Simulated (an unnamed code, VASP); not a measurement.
# HfTe2: VASP beside the unnamed code, part 2 of 2

Wanted: the spread between two codes on one cell, functional and k mesh. The cell is generated by rule, not measured, and may not be a known phase. The cell is taken from a series of runs on this material, whose earlier steps may have relaxed, scaled, displaced or heated it; both programs get it as it stands.

VASP 6.6.1 and the unnamed code.

So far: The structure; VASP: zone-centre phonons, PBEsol.

The structure was built from a prototype and need not be the compound's stable phase.

## 3. The unnamed code: zone-centre phonons, PBEsol

Level of this step: the unnamed code beside VASP: Kohn-Sham DFT, plane waves, PBEsol (unnamed code).

The unnamed code runs on its PAW soft_1 files.

The same cell, functional, mesh and smearing now go to the unnamed code, which takes its cutoff from its data sets.

Input file input.yaml:

```yaml
crystal:
  lattice:
    - [0.0, 3.4941924676, 3.4941924676]
    - [3.4941924676, 0.0, 3.4941924676]
    - [3.4941924676, 3.4941924676, 0.0]
  atoms:
    - { symbol: Hf, position: [0.0, 0.0, 0.0] }
    - { symbol: Te, position: [0.25, 0.25, 0.25] }
    - { symbol: Te, position: [0.75, 0.75, 0.75] }
kpoints:
  mp_grid: { grid: [12, 12, 12] }
hamiltonian:
  xc: pbesol
  pseudopotentials: { kind: paw, paw: { folder: soft_1 }, xc_functional: pbe }
scf:
  occupations: { method: methfessel_paxton, width: 0.2 }
output:
  eigenvalues: true
phonons:
  method: dfpt
```

On the command line:

```console
$ dft run input.yaml --threads 4 --pin off --max-ram 10240MiB --backend cpu --events-out ev --progress --plain --runs-dir out
```

Numbers of over 12 decimals in the logs are rounded to 6 here.

What it wrote:

```text
zone centre: on kpoints.mp_grid the ground state, and the responses unless they are solved on pairs of k-points, stand on 163 of the mesh's 1728 k-points, reduced under 8 symmetry operations, with k and −k counted as one. Each operation leaves every solved displacement unchanged or reverses it
Engine: dft, aarch64-unknown-linux-gnu
Pseudopotentials: kind: paw
Pseudopotential: Hf, paw, valence charge 26, recommended cutoff 420 eV (normal), soft_1/Hf.paw
Pseudopotential: Te, paw, valence charge 16, recommended cutoff 420 eV (normal), soft_1/Te.paw
Functional definition: PBEsol
  exchange = pbesol_x
  correlation = pbesol_c
Crystal: 3 atoms, lattice volume = 85.324 Å³
Basis set: ecut = 420 eV, 1687 PW (Γ), exchange–correlation on 72×72×72 points (8 copies of the dense FFT grid, shifted against one another)
Bands: 35, of which v1, the nominal top of the filled ones, is band 29 counted from 1 (28 counted from 0)
Symmetry: 48 space group operations
k-points: 163 of 1728 (irreducible under 8 space group operations, time reversal used)
Non-local potential: Hf, projectors of the file, l = 0: 3, l = 1: 2, l = 2: 2, l = 3: 3
Non-local potential: Te, projectors of the file, l = 0: 2, l = 1: 2, l = 2: 2, l = 3: 1
PAW form: soft (Blöchl's): semilocal exchange-correlation on the pseudo side does not see the compensation charge
PAW frozen core: Hf, regenerated for the run's functional, and the local potential with it (the file was generated under x = pbe(κ = 0.804, μ = 0.219515), c = pbe(β = 0.066725))
PAW frozen core: Te, regenerated for the run's functional, and the local potential with it (the file was generated under x = pbe(κ = 0.804, μ = 0.219515), c = pbe(β = 0.066725))
PAW one-centre angular grid: Hf, 590 points (default); XC on 64 Gauss nodes
PAW one-centre angular grid: Te, 590 points (default); XC on 64 Gauss nodes
Initial density: superposition of atomic densities (chi_scale 0.1, normalization cell, long waves kept (reshape's long-wave potential 0.00 eV rms))
Initial wavefunctions: pseudopotential atomic-orbital guess
Functional: x = pbesol(κ = 0.804, μ = 0.123457), c = pbesol(β = 0.046)
SCF iter   1: F=—  HF=-29405.740351 eV  |F-HF|=—  |Δ(HF+E_count)|=         —  Δρ=7.94e-2  dr2=1.37e1  ethr=3.10e-3  ⟨swp⟩=5.9  Hψ=21654  notcnv=0
preconditioner: auto → LDOS  [metal: Δε(μ)=0.002 eV  Ē_g=12.539 eV  σ=0.200 eV  W_gap=0.01  n_scr=26 (ndim 8)  ℏωp=22.0 eV  f_vac=0.048  D(μ)=6.28/eV (n_scr^D=64)  β→1.0]
SCF iter   2: F=—  HF=-29403.786335 eV  |F-HF|=—  |Δ(HF+E_count)|=    1.95e0  S|Δr|=    0.00e0  Δρ=4.29e-2  dr2=1.55e0  ethr=3.10e-3  ⟨swp⟩=4.0  Hψ=13953  notcnv=0  defer=28
preconditioner: auto → Kerker (q_TF=auto, 2.558 Å⁻¹)  [metal: Δε(μ)=0.080 eV  Ē_g=10.821 eV  σ=0.200 eV  W_gap=0.32  n_scr=26 (ndim 8)  ℏωp=22.0 eV  f_vac=0.052  D(μ)=1.00/eV (n_scr^D=0)  β→0.5]
SCF iter   3: F=—  HF=-29403.317176 eV  |F-HF|=—  |Δ(HF+E_count)|=   4.69e-1  S|Δr|=    0.00e0  Δρ=1.09e-2  dr2=1.51e-1  ethr=2.67e-3  ⟨swp⟩=3.1  Hψ=12186  notcnv=0  defer=5
SCF iter   4: F=—  HF=-29403.302629 eV  |F-HF|=—  |Δ(HF+E_count)|=   1.45e-2  S|Δr|=    0.00e0  Δρ=6.30e-3  dr2=5.22e-2  ethr=2.60e-4  ⟨swp⟩=2.2  Hψ=9510  notcnv=0  defer=5
SCF iter   5: F=—  HF=-29403.285680 eV  |F-HF|=—  |Δ(HF+E_count)|=   1.69e-2  S|Δr|=    0.00e0  Δρ=2.47e-3  dr2=1.56e-2  ethr=9.00e-5  ⟨swp⟩=2.0  Hψ=7783  notcnv=0  defer=5
SCF iter   6: F=—  HF=-29403.281797 eV  |F-HF|=—  |Δ(HF+E_count)|=   3.88e-3  S|Δr|=    0.00e0  Δρ=1.25e-3  dr2=2.65e-3  ethr=2.70e-5  ⟨swp⟩=2.0  Hψ=9070  notcnv=0  defer=5
SCF iter   7: F=—  HF=-29403.282814 eV  |F-HF|=—  |Δ(HF+E_count)|=   1.02e-3  S|Δr|=    0.00e0  Δρ=4.21e-4  dr2=2.55e-4  ethr=4.57e-6  ⟨swp⟩=2.0  Hψ=6772  notcnv=0  defer=2
SCF iter   8: F=—  HF=-29403.283106 eV  |F-HF|=—  |Δ(HF+E_count)|=   2.92e-4  S|Δr|=    0.00e0  Δρ=1.32e-4  dr2=1.63e-5  ethr=4.40e-7  ⟨swp⟩=2.0  Hψ=10484  notcnv=0  defer=2
SCF iter   9: F=—  HF=-29403.283133 eV  |F-HF|=—  |Δ(HF+E_count)|=   2.65e-5  S|Δr|=    0.00e0  Δρ=3.62e-5  dr2=1.60e-6  ethr=2.81e-8  ⟨swp⟩=2.0  Hψ=10626  notcnv=0  defer=2
SCF iter  10: F=—  HF=-29403.283134 eV  |F-HF|=—  |Δ(HF+E_count)|=   1.28e-6  S|Δr|=    0.00e0  Δρ=7.12e-6  dr2=4.79e-8  ethr=2.76e-9  ⟨swp⟩=2.0  Hψ=8267  notcnv=0  defer=2
SCF iter  11: F=—  HF=-29403.283134 eV  |F-HF|=—  |Δ(HF+E_count)|=   2.38e-7  S|Δr|=    0.00e0  Δρ=1.95e-6  dr2=2.56e-9  ethr=8.26e-11  ⟨swp⟩=2.4  Hψ=10650  notcnv=0  defer=2
SCF iter  12: F=—  HF=-29403.283134 eV  |F-HF|=—  |Δ(HF+E_count)|=   1.07e-8  S|Δr|=    0.00e0  Δρ=5.03e-7  dr2=1.78e-10  ethr=4.42e-12  ⟨swp⟩=3.0  Hψ=12412  notcnv=0  defer=2
SCF iter  13: F=—  HF=-29403.283134 eV  |F-HF|=—  |Δ(HF+E_count)|=  6.18e-10  S|Δr|=    0.00e0  Δρ=8.86e-8  dr2=4.75e-12  ethr=1.00e-12  ⟨swp⟩=4.7  Hψ=31137  notcnv=0
SCF iter  14: F=-29403.283134 eV  HF=-29403.283134 eV  |F-HF|=7.28e-12  |Δ(HF+E_count)|=  7.28e-12  S|Δr|=    0.00e0  Δρ=1.87e-8  dr2=2.08e-13  ethr=1.00e-12  ⟨swp⟩=5.9  Hψ=24581  notcnv=0
SCF 1 converged in 14 iterations: F = -29403.283134 eV  dr2 = 2.08e-13
  greatest PAW one-centre occupation: 0.998 electrons in one spin orbital (limit 2), on the Hf atom at site 0 (counted from 0), in its partial waves of l = 3
DFPT response loops at Γ: preconditioner auto → Kerker (q_TF=auto, 2.558 Å⁻¹) (partly filled bands, converged f_vac=0.072); β = 1.00, the filter's whole step (`scf.mixing.beta` (0.50) is not read by the response loops under this deck's `scf.mixing.preconditioner`; to damp them name `kerker` or `kerker_dos`, under which they read `scf.mixing.beta`, and type it under 1.00, their step now; both keys bind the ground state too); Broyden in place of MSR1
SCF converged after 14 iterations
Stability not checked: this state was not tested for a lower state beside it, because cold or Methfessel-Paxton smearing, or corrected tetrahedra, fill the levels in a way that the test cannot read (fill_not_monotonic; see scf.lower_state_search)
Free energy (F): -29403.283134 eV
Harris-Foulkes:  -29403.283134 eV  (|F-HF|=7.28e-12)
Internal energy: -29403.292039 eV  (E = F + TS)
E sigma→0 (E₀):  -29403.285361 eV
Entropy (-TS):   0.008904 eV (2.968 meV/atom)
Fermi energy:    12.315039 eV
--- Per-component energies (eV) ---
  E_band       = -614.031035
  E_kinetic    = 753.044663
  E_local      = -10800.822079  (includes V_loc(G=0)·N_el)
  E_nonlocal   = 203.361453
  E_hartree    = 5271.188636
  E_xc         = -507.210201
  E_vxc        = -458.003763  (∫ρ·V_xc dr)
  E_paw        = -16763.623285  (= ΣΔE_a)
  E_vpaw       = -853.988861  (= ΣTr[D̂ρ^β])
  E_aug_tail   = 0.000278  (compensation charges beyond the density's cutoff)
  E_ewald      = -7561.232181
  E_core_change = 2.000679  (= ΣΔE_core)
  E_smearing   = 0.008904  (= −TS)
  E_closure    = -0.000000  (closes the sum)
  Σ components = -29403.283134   (vs F -29403.283134, Δ=0.00e0)
--- Band table (eV; the first three rows and the last of 163) ---
  k-point 0: bands = [... 25 lower, 7.5504, 11.8134, 11.8134, 11.8134, 12.2248, 12.2248, 15.1888, 15.2227, ... 2 higher]
  k-point 1: bands = [... 25 lower, 7.7012, 11.3894, 11.3894, 11.4608, 12.6002, 12.6002, 14.7386, 15.2229, ... 2 higher]
  k-point 2: bands = [... 25 lower, 8.0865, 10.7042, 10.8446, 10.8446, 12.9321, 12.9321, 14.1930, 15.3274, ... 2 higher]
  k-point 162: bands = [... 25 lower, 9.1882, 9.1882, 10.8822, 12.5286, 13.0623, 13.1490, 14.5242, 14.5242, ... 2 higher]
--- Phonons (Γ-DFPT): 2 representative perturbations + reference, on 163 of 1728 k-points (Σ response iterations 6) ---
  k mesh reduced under 8 symmetry operations, with k and −k counted as one. Each operation leaves every solved displacement unchanged or reverses it
  ASR residual: 8.545e-5 → 0.000e0 eV/Å²; symmetrization residual: 3.287e-6 eV/Å²
  ASR residual per site (eV/Å²): 6.68e-5 8.55e-5 8.55e-5
  Γ frequencies (cm⁻¹): 0.00 0.00 0.00 101.29 101.29 101.29 121.29 121.29 121.29
  non-analytic LO–TO correction: not included (Born effective charges unavailable; polar crystals: no LO–TO splitting at Γ)
```

Run time: 52 s. Hardware: 4 threads of Arm Neoverse V1, shared host; peak memory 1.7 GiB.

In the SCF lines HF is the Harris–Foulkes energy and dr2 the Hartree energy of the density residual, in eV; the loop may stop once dr2 is under the threshold and the program's other checks hold. Hψ counts applications of the Hamiltonian.

## 4. Comparison

Known differences besides the potentials themselves: the data sets hold 58 valence electrons in the unnamed code (on its PAW soft_1 files) and 22 in VASP; the cutoff is 420 eV in the unnamed code and 500 eV in VASP; the unnamed code makes its cores anew for this functional, VASP keeps those of its PBE data sets. Total energies have different zeros and are not compared.

Both answers:

```csv
quantity,unnamed code,VASP,difference
optical mode 1 to 3 (cm⁻¹),101.3,100.5,+0.80 %
optical mode 4 to 6 (cm⁻¹),121.3,121.0,+0.20 %
```

Modes are paired by rising frequency, not by their patterns, so a pair may set unlike modes beside each other; they are those without the splitting of longitudinal modes.

## 5. Results

```yaml
r_m_s_difference_of_the_optical_zone_centre_modes_each_program_s_sorted_by_frequency_zone_centre_phonons_pbesol: 0.59 cm⁻¹
difference_in_optical_mode_1_to_3_zone_centre_phonons_pbesol: +0.8 %
```

The r.m.s. difference of the optical zone-centre modes, each program's sorted by frequency is 0.59 cm⁻¹ (zone-centre phonons, PBEsol). The data sets hold unlike numbers of valence electrons (58 in the unnamed code and 22 in VASP), so part of the differences may come from the potentials. Among the rows given in per cent, the largest difference of the zone-centre phonons, PBEsol pair is in optical mode 1 to 3, +0.8 %. Such differences can come from data sets, numerical settings and the points named under the comparisons, not from the functional's error against experiment.

[Lines on the potential files, build, host, timing and source positions are cut from VASP's logs without a mark.]

[Logs are printed without paths, hosts, clocks, repeated set-up lines and the standing remarks that a program may print on its own settings, such as how far it seeks lower states.]

[Hosts, paths, dates, database ids (printed as entryN), source tags and the programs' standing remarks are cut or masked in the printed files.]

[VASP runs that did not converge can be left out without a line of their own.]
